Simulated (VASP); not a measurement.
VASP runs on Ta (bcc) share one base input (PBE GGA, plane waves, VASP's PBE PAW potentials (set 64)) and change the settings named in each case.

**INCAR**
```
# general
SYSTEM =Ta
PREC   =Accurate
ENCUT  =400
LREAL  =.FALSE.   # projection in real space or not
LASPH  =.TRUE.

# electronic loop
EDIFF  =1E-6   # SCF stop (eV)
NELM   =100   # most electronic steps
ALGO   =Normal   # blocked Davidson
LMAXMIX=6

# smearing
ISMEAR =1
SIGMA  =0.1   # width (eV)

# functional
GGA    =PE

# ions
ISIF   =2   # forces and stress, cell fixed

# output
LWAVE  =.FALSE.
LCHARG =.FALSE.
```

KPOINTS:
```
K-points
0
gamma
 14 14 14
```

POSCAR:
```
Ta
1
   -1.6430110000     1.6843770000     1.6550640000
    1.6430110000    -1.6843770000     1.6550640000
    1.6430110000     1.6843770000    -1.6550640000
Ta
1
Direct
  0.0000000000   0.0000000000   0.0000000000
```

POTCAR, in this order: Ta_pv (PBE.64 set). Program: vasp_std.

```
change        pressure (GPa)  electronic steps
------------  --------------  ----------------
base run               -0.37                11
EDIFF = 1E-2           -0.53                 8
EDIFF = 1E-3           -0.66                 9
EDIFF = 1E-4           -0.65                 9
EDIFF = 1E-5           -0.33                10
EDIFF = 1E-8           -0.37                14
```

The compound is Ta in the bcc structure. The cell was not relaxed at this level and is slightly strained, from cubic to orthorhombic (Immm).
